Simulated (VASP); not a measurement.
# Os in VASP: a series of runs

The runs below take Os through single point, with r2SCAN.

Program: VASP 6.6.1. These are calculated values, not measurements. Logs are shortened: lines on timing, memory, paths and dates and some standing lists are left out, and cuts for length are marked.

## 1. The slab as given

The cell holds a slab with vacuum, 1 atom: a = 3.288 Å, b = 3.288 Å, c = 14.000 Å, α = 90.00°, β = 90.00°, γ = 120.00°.

The cell was built by a generator and needn't be a form met in nature.

## 2. Single point, r2SCAN, collinear spin, typed start

POSCAR reads:

```
Os
1.0
    3.2880000000      0.0000000000      0.0000000000
   -1.6440000000      2.8474920000      0.0000000000
    0.0000000000      0.0000000000     14.0000000000
Os
1
Direct
    0.0000000000      0.0000000000      0.5000000000
```

INCAR.step1 reads:

```
PREC = Accurate
ENCUT = 520
ISMEAR = -1
SIGMA = 0.1
LREAL = False
LASPH = True
NELM = 150
ISPIN = 2
MAGMOM = 0.633
NUPDOWN = 0.633
LMAXMIX = 4
NBANDS = 14
GGA = PE
ALGO = Normal
EDIFF = 1E-4
LWAVE = True
LCHARG = False
```

INCAR.step2 reads:

```
PREC = Accurate
ENCUT = 520
EDIFF = 1E-6
ISMEAR = -1
SIGMA = 0.1
LREAL = False
LASPH = True
NELM = 150
ALGO = Normal
ISIF = 2
LWAVE = False
LCHARG = False
ISPIN = 2
MAGMOM = 0.633
LORBIT = 11
NUPDOWN = 0.633
LMAXMIX = 4
METAGGA = R2SCAN
LMIXTAU = True
NBANDS = 14
ISTART = 1
```

KPOINTS reads:

```
regular mesh
0
Gamma
  7 7 1
```

Potentials or basis: VASP PAW PBE potentials, release 64 (Os).

The run is started by

```
> cat potpaw_PBE.64/Os/POTCAR > POTCAR
> cp INCAR.step1 INCAR
> mpirun -np 1 vasp_std > vasp.out
> cp INCAR.step2 INCAR
> mpirun -np 1 vasp_std > vasp.out
```

OUTCAR:

```text
PREC = Accurate
   ENCUT = 520
   EDIFF = 1E-6
   ISMEAR = -1
   LREAL = False
   LASPH = True
   NELM = 150
   ISIF = 2
   ISPIN = 2
   LORBIT = 11
   NUPDOWN = 0.633
   METAGGA = R2SCAN
   ISTART = 1

 ion  position               nearest neighbor table
   1  0.000  0.000  0.500-

  LATTYP: Found a hexagonal cell.
 ALAT       =     3.2880000000
 C/A-ratio  =     4.2579075426

  Lattice vectors:

 A1 = (   3.2880000000,   0.0000000000,   0.0000000000)
 A2 = (  -1.6440000000,   2.8474920000,   0.0000000000)
 A3 = (   0.0000000000,   0.0000000000,  14.0000000000)

Analysis of symmetry for initial positions (statically):
=====================================================================
 Subroutine PRICEL returns:
 Original cell was already a primitive cell.

 Routine SETGRP: Setting up the symmetry group for a
 hexagonal supercell.

 Subroutine GETGRP returns: Found 24 space group operations
 (whereof 24 operations were pure point group operations)
 out of a pool of 24 trial point group operations.

The static configuration has the point symmetry D_6h.

Analysis of symmetry for dynamics (positions and initial velocities):
=====================================================================
 Subroutine PRICEL returns:
 Original cell was already a primitive cell.

 Routine SETGRP: Setting up the symmetry group for a
 hexagonal supercell.

 Subroutine GETGRP returns: Found 24 space group operations
 (whereof 24 operations were pure point group operations)
 out of a pool of 24 trial point group operations.

The dynamic configuration has the point symmetry D_6h.

Analysis of structural, dynamic, and magnetic symmetry:
=====================================================================
 Subroutine PRICEL returns:
 Original cell was already a primitive cell.

 Routine SETGRP: Setting up the symmetry group for a
 hexagonal supercell.

 Subroutine GETGRP returns: Found 24 space group operations
 (whereof 24 operations were pure point group operations)
 out of a pool of 24 trial point group operations.

The overall configuration has the point symmetry D_6h.

 Subroutine INISYM returns: Found 24 space group operations
 (whereof 24 operations are pure point group operations),
 and found     1 'primitive' translations

----------------------------------------------------------------------------------------

                                     Primitive cell

  volume of cell :     131.0758

  direct lattice vectors                    reciprocal lattice vectors
     3.288000000  0.000000000  0.000000000     0.304136253  0.175593118  0.000000000
    -1.644000000  2.847492000  0.000000000     0.000000000  0.351186237  0.000000000
     0.000000000  0.000000000 14.000000000     0.000000000  0.000000000  0.071428571

  length of vectors
     3.288000000  3.288000409 14.000000000     0.351186281  0.351186237  0.071428571

  position of ions in fractional coordinates (direct lattice)
     0.000000000  0.000000000  0.500000000

  ion indices of the primitive-cell ions
   primitive index   ion index
                 1           1

----------------------------------------------------------------------------------------

 KPOINTS: regular mesh

Automatic generation of k-mesh.
 Grid dimensions read from file:
 generate k-points for:    7    7    1

 Generating k-lattice:

  Cartesian coordinates                     Fractional coordinates (reciprocal lattice)
     0.043448036  0.025084731  0.000000000     0.142857143  0.000000000  0.000000000
     0.000000000  0.050169462  0.000000000     0.000000000  0.142857143  0.000000000
     0.000000000  0.000000000  0.071428571     0.000000000  0.000000000  1.000000000

  Length of vectors
     0.050169469  0.050169462  0.071428571

  Shift w.r.t. Gamma in fractional coordinates (k-lattice)
     0.000000000  0.000000000  0.000000000

 Subroutine IBZKPT returns following result:
 ===========================================

 Found      8 irreducible k-points:

 Following reciprocal coordinates:
            Coordinates               Weight
  0.000000  0.000000  0.000000      1.000000
  0.142857  0.000000  0.000000      6.000000
  0.285714 -0.000000  0.000000      6.000000
  0.428571  0.000000  0.000000      6.000000
  0.142857  0.142857  0.000000      6.000000
  0.285714  0.142857  0.000000     12.000000
  0.428571  0.142857  0.000000      6.000000
  0.285714  0.285714  0.000000      6.000000
   k-points           NKPTS =      8   k-points in BZ     NKDIM =      8   number of bands    NBANDS=     14
   number of dos      NEDOS =    301   number of ions     NIONS =      1
   total plane-waves  NPLWV =  62208
   dimension x,y,z NGX =    24 NGY =   24 NGZ =  108
   dimension x,y,z NGXF=    48 NGYF=   48 NGZF=  216
   ions per type =               1
   NGX,Y,Z   is equivalent  to a cutoff of  12.13, 12.13, 12.82 a.u.
   NGXF,Y,Z  is equivalent  to a cutoff of  24.27, 24.27, 25.65 a.u.
 SYSTEM =  unknown system
   PREC   = accura    normal or accurate (medium, high low for compatibility)
   ISTART =      1    job   : 0-new  1-cont  2-samecut
   ICHARG =      0    charge: 1-file 2-atom 10-const
   ISPIN  =      2    spin polarized calculation?
   LNONCOLLINEAR =      F non collinear calculations
   LSORBIT =      F    spin-orbit coupling
   LASPH  =      T    aspherical Exc in radial PAW
   ENCUT  =  520.0 eV  38.22 Ry    6.18 a.u.   6.11  6.11 26.03*2*pi/ulx,y,z
   NELM   =    150;   NELMIN=  2; NELMDL=  0     # of ELM steps
   EDIFF  = 0.1E-05   stopping-criterion for ELM
   LREAL  =      F    real-space projection
[... 7 lines left out ...]
   TEBEG  =    0.0;   TEEND  =   0.0 temperature during run
   PSTRESS=    0.0 pullay stress
   NELECT =       8.0000    total number of electrons
   NUPDOWN=       0.6330    fix difference up-down
   EMIN   =  10.00;   EMAX   =-10.00  energy-range for DOS
   EFERMI =   0.00;   METHOD = LEGACY
   ISMEAR =    -1;   SIGMA  =   0.10  broadening in eV -4-tet -1-fermi 0-gaus
   EFERMI_NEDOS =   21; number of points for ismear=-14 and -15
   IALGO  =     38    algorithm
   IMIX   =      4    mixing-type and parameters
     AMIX     =   0.40;   BMIX     =  1.00
     AMIX_MAG =   1.60;   BMIX_MAG =  1.00
  volume/ion in A,a.u.               =     131.08       884.54
  Fermi-wavevector in a.u.,A,eV,Ry     =   0.644561  1.218044  5.652662  0.415459
  Thomas-Fermi vector in A             =   1.711930
   LORBIT       =     11    0 simple, 1 ext, 2 COOP (PROOUT), +10 PAW based schemes
   METAGGA = R2SCAN    functional components
   LHFCALC =     F    Hartree Fock is set to
   AEXX    =    0.0000 exact exchange contribution
   IVDW    =     0    specifies the selected vdW correction
   LEPSILON=     F    determine dielectric tensor
   LRPA    =     F    only Hartree local field effects (RPA)
 spin polarized calculation
  energy-cutoff  :      520.00
  volume of cell :      131.08
 maximum number of plane-waves:      3550
   NGX = 13   NGY = 13   NGZ = 53

 number of electron       8.0000002 magnetization       0.6330001

 Free energy of the ion-electron system (eV)
  ---------------------------------------------------
  ext. energy  EPLUGINS =         0.00000000
  ---------------------------------------------------
  free energy    TOTEN  =       -47.01149954 eV

  energy without entropy =      -46.90570434  energy(sigma->0) =      -46.95860194

 E-fermi :  -3.8484     XC(G=0):  -3.1369

 val. band max:       -3.8359638803   @ k =   0.4286   0.1429   0.0000
 cond. band min:      -3.7836757781   @ k =   0.1429   0.0000   0.0000
 fundamental gap:      0.0522881022
 Fermi energy:        -3.7468158128

 spin component 1

 k-point     1 :       0.0000    0.0000    0.0000
  band No.  band energies     occupation
      1      -8.4314      1.00000
      2      -5.9664      1.00000
      3      -4.7340      0.99995
      4      -4.7340      0.99995
      5      -3.2210      0.00518
      6      -3.2210      0.00518
      7      -1.9363      0.00000
      8       1.3729      0.00000
      9       2.5333      0.00000
     10       2.9872      0.00000
     11       6.0778      0.00000
     12       6.8880      0.00000
     13      11.3464      0.00000
     14      11.3832      0.00000

 k-point     2 :       0.1429    0.0000    0.0000
  band No.  band energies     occupation
      1      -7.8987      1.00000
      2      -5.8652      1.00000
      3      -4.9224      0.99999
      4      -4.4178      0.99878
      5      -3.8535      0.74402
      6      -3.2902      0.01030
      7      -1.0733      0.00000
      8       1.7386      0.00000
      9       2.9570      0.00000
     10       3.3367      0.00000
     11       6.5106      0.00000
     12       7.2055      0.00000
     13      10.1448      0.00000
     14      11.7956      0.00000
[... 70 lines left out ...]
  band No.  band energies     occupation
      1      -6.1283      1.00000
      2      -5.3621      1.00000
      3      -4.9474      0.99999
      4      -3.8360      0.70920
      5      -3.6972      0.37846
      6      -0.3520      0.00000
      7      -0.1680      0.00000
      8       2.8657      0.00000
      9       5.7014      0.00000
     10       5.9628      0.00000
     11       6.0963      0.00000
     12       6.4192      0.00000
     13       7.4782      0.00000
     14       7.5080      0.00000

 k-point     8 :       0.2857    0.2857    0.0000
  band No.  band energies     occupation
      1      -5.3690      1.00000
      2      -5.2664      1.00000
      3      -4.7692      0.99996
      4      -4.7146      0.99994
      5      -4.2071      0.99008
      6      -0.6613      0.00000
      7       1.7179      0.00000
      8       3.2481      0.00000
      9       3.8189      0.00000
     10       5.8386      0.00000
     11       6.4602      0.00000
     12       7.3273      0.00000
     13       7.5373      0.00000
     14       7.8847      0.00000
 Fermi energy:        -3.8484178715

 spin component 2

 k-point     1 :       0.0000    0.0000    0.0000
  band No.  band energies     occupation
      1      -8.2999      1.00000
      2      -4.3980      0.99591
      3      -4.3980      0.99591
      4      -3.7156      0.20945
      5      -3.7156      0.20945
      6      -3.3301      0.00558
      7      -1.5025      0.00000
      8       1.4534      0.00000
      9       2.6134      0.00000
     10       3.1162      0.00000
     11       6.0775      0.00000
     12       7.0628      0.00000
     13      11.3072      0.00000
     14      12.5907      0.00000

 k-point     2 :       0.1429    0.0000    0.0000
  band No.  band energies     occupation
      1      -7.7650      1.00000
      2      -4.6015      0.99946
      3      -4.2623      0.98431
      4      -4.0770      0.90768
      5      -3.7837      0.34357
      6      -3.1841      0.00130
      7      -0.6990      0.00000
      8       1.8172      0.00000
      9       3.0462      0.00000
     10       3.4522      0.00000
     11       6.5200      0.00000
     12       7.3669      0.00000
     13      10.3126      0.00000
     14      11.7476      0.00000
[... 71 lines left out ...]
      1      -5.8602      1.00000
      2      -5.3906      1.00000
      3      -4.3141      0.99060
      4      -3.4338      0.01558
      5      -2.4766      0.00000
      6      -0.2028      0.00000
      7       0.1861      0.00000
      8       3.6666      0.00000
      9       5.7715      0.00000
     10       6.0710      0.00000
     11       6.1552      0.00000
     12       6.4719      0.00000
     13       7.4952      0.00000
     14       8.0067      0.00000

 k-point     8 :       0.2857    0.2857    0.0000
  band No.  band energies     occupation
      1      -5.1628      1.00000
      2      -5.0009      0.99999
      3      -4.6742      0.99974
      4      -4.5384      0.99899
      5      -2.4447      0.00000
      6      -0.3428      0.00000
      7       1.8864      0.00000
      8       3.9724      0.00000
      9       4.0447      0.00000
     10       5.8911      0.00000
     11       6.7853      0.00000
     12       7.3532      0.00000
     13       7.6057      0.00000
     14       7.9271      0.00000

------------------------ aborting loop because EDIFF is reached ----------------------------------------

  FORCE on cell =-STRESS in cart. coord.  units (eV):
  Direction    XX          YY          ZZ          XY          YZ          ZX
  --------------------------------------------------------------------------------------
  -------------------------------------------------------------------------------------
  Total       -8.5378449     -8.5378477      0.0231935     -0.0000000      0.0000000      0.0000000
  in kB     -104.3605806   -104.3606152      0.2835007     -0.0000000      0.0000000      0.0000000
  external PRESSURE =     -69.4792317 kB  Pullay stress =       0.0000000 kB

 VOLUME and BASIS-vectors are now :
 -----------------------------------------------------------------------------
  energy-cutoff  :      520.00
  volume of cell :      131.08
      direct lattice vectors                 reciprocal lattice vectors
     3.288000000  0.000000000  0.000000000     0.304136253  0.175593118  0.000000000
    -1.644000000  2.847492000  0.000000000     0.000000000  0.351186237  0.000000000
     0.000000000  0.000000000 14.000000000     0.000000000  0.000000000  0.071428571

 POSITION                                       TOTAL-FORCE (eV/Angst)
 -----------------------------------------------------------------------------------
      0.00000      0.00000      7.00000         0.000000      0.000000      0.000000
 -----------------------------------------------------------------------------------
    total drift:                                0.000000     -0.000000      0.000000

  FREE ENERGIE OF THE ION-ELECTRON SYSTEM (eV)
  ---------------------------------------------------
  free  energy   TOTEN  =       -47.0114995428 eV

  energy  without entropy=      -46.9057043421  energy(sigma->0) =      -46.95860194

 total charge

# of ion       s       p       d       tot
------------------------------------------
    1        0.499   0.139   5.667   6.305

 magnetization (x)

# of ion       s       p       d       tot
------------------------------------------
    1        0.049   0.002   0.451   0.502
```

Run time: 3.7 min. Hardware: 1 thread of Intel Xeon Platinum 8375C at 2.90GHz (Ice Lake), shared host; peak memory 0.33 GiB.

Results:

* Free energy: -47.0115 eV
* Net moment: 0.63 μB per cell
* Site moments: Os +0.50 μB
* Valence electrons inside the program's atomic spheres: Os 6.30

Caveat: the PAW data sets were made with another functional, which shifts forces and pressure a little; the total moment is fixed, so each spin has its own Fermi level. Spin-orbit coupling is left out, which matters for the levels of Os.

(Continued in part 2 of 2.)
